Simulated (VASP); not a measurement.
A VASP 6.6.1 single-point calculation on CaO

INCAR

```
NSW = 0
IVDW = 21
NBANDS = 15
IBRION = -1
NELM = 92
EDIFF = 1E-7
ENCUT = 520
LREAL = .FALSE.
PREC = Accurate
METAGGA = SCAN
ISIF = 2
LASPH = .TRUE.
SIGMA = 0.02
ISMEAR = -1
LWAVE = .FALSE.
LCHARG = .FALSE.
```

KPOINTS

```
KPOINTS created by Atomic Simulation Environment
0
Gamma
10 10 10
0 0 0
```

POSCAR

```
Ca O
 1.0000000000000000
     0.0000000000000000    2.4215256147000002    2.3855623630000000
     2.4215256147000002    0.0000000000000000    2.3855623630000000
     2.4215256147000002    2.4215256147000002    0.0000000000000000
 Ca  O
   1   1
Cartesian
  0.0000000000000000  0.0000000000000000  0.0000000000000000
  2.4215256147000002  2.4215256147000002  2.3855623630000000
```

The recommended PBE PAW datasets give the neutral cell 16 valence electrons.

Command

```
mpirun -np 1 vasp_std
```

Problem. Predict the outcome of this run.

Solution. VASP stopped before the first electronic step.

Standard output (part)

```
POSCAR found type information on POSCAR CaO
 POSCAR found :  2 types and       2 ions
|     EEEEEEE  RRRRRR   RRRRRR   OOOOOOO  RRRRRR      ###     ###     ###     |
|     E        R     R  R     R  O     O  R     R     ###     ###     ###     |
|     E        R     R  R     R  O     O  R     R     ###     ###     ###     |
|     EEEEE    RRRRRR   RRRRRR   O     O  RRRRRR       #       #       #      |
|     E        R    R   R    R   O     O  R    R      ###     ###     ###     |
|     EEEEEEE  R     R  R     R  OOOOOOO  R     R     ###     ###     ###     |
|     vdw_forces_TS: ERROR unsupported xc-functional:                         |
|      please    define parameter VDW_SR for this functional                  |
|       ---->  I REFUSE TO CONTINUE WITH THIS SICK JOB ... BYE!!! <----       |
```

Timing: the VASP run behind this (2 atoms in its input) lasted 0.8 s of wall time on one MPI rank of Intel Xeon Platinum 8488C. The host was shared with other jobs.
